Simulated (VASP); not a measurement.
A convergence study with VASP on FeO (rock salt, AFM-II order): one setting is varied, all else stays as given below, so the limit is that of these other settings. Each run relaxes cell and ions; the cell shown is the tightest run's result. The basis is that of the starting cell, so low cut-offs carry a Pulay error.

```
CELL_PARAMETERS angstrom
      4.49933     2.47217     2.47217
      2.47217     4.49933     2.47217
      2.47217     2.47217     4.49933
ATOMIC_POSITIONS crystal
  Fe 0.00000 0.00000 0.00000
  Fe 0.50000 0.50000 0.50000
  O  0.25000 0.25000 0.25000
  O  0.75000 0.75000 0.75000
```
Starting moments (μB, in the order of the record's atoms Fe Fe O O): 4.0 -4.0 0.0 0.0.

The numbers are results of PBE GGA, VASP's PBE PAW potentials (set 64) (plane waves; VASP 6.6.1), not measurements. The tightest run used: 650 eV cut-off, 7×7×7 Γ-centred mesh, Gaussian smearing of 0.050 eV, potentials Fe O.

The reference is ENCUT = 650, which took about 20 core-minutes. Costs are core time on shared hosts, one run each; read them as rough ratios.

Q: Of the settings ENCUT = 250; ENCUT = 300; ENCUT = 350; ENCUT = 400; ENCUT = 450; ENCUT = 500; ENCUT = 550; ENCUT = 600; ENCUT = 650, which is the lowest that keeps the difference from the reference in relaxed volume (Å³/atom) within 0.1 from there on, and what does it cost?

A: ENCUT = 450; its cost over the reference is within a factor of 2.
| setting | difference in relaxed volume (Å³/atom) | cost over the reference |
|---|---|---|
| ENCUT = 250 | 1.605 | about 1/5 |
| ENCUT = 300 | 0.896 | about 1/4 |
| ENCUT = 350 | 0.424 | about 1/4 |
| ENCUT = 400 | 0.153 | about 1/2 |
| ENCUT = 450 | 0.030 | within a factor of 2 |
| ENCUT = 500 | 0.003 | within a factor of 2 |
| ENCUT = 550 | 0.000 | within a factor of 2 |
| ENCUT = 600 | 0.003 | within a factor of 2 |
| ENCUT = 650 | 0.000 | reference |

Left out are rungs that failed or repeat a setting and relaxations that didn't move; long series are thinned to 24 rows.

The compound is FeO in the rock salt, AFM-II order structure. The starting cell is distorted from the ideal structure. The spin order is the one that the start imposed; others were not tried in this run.
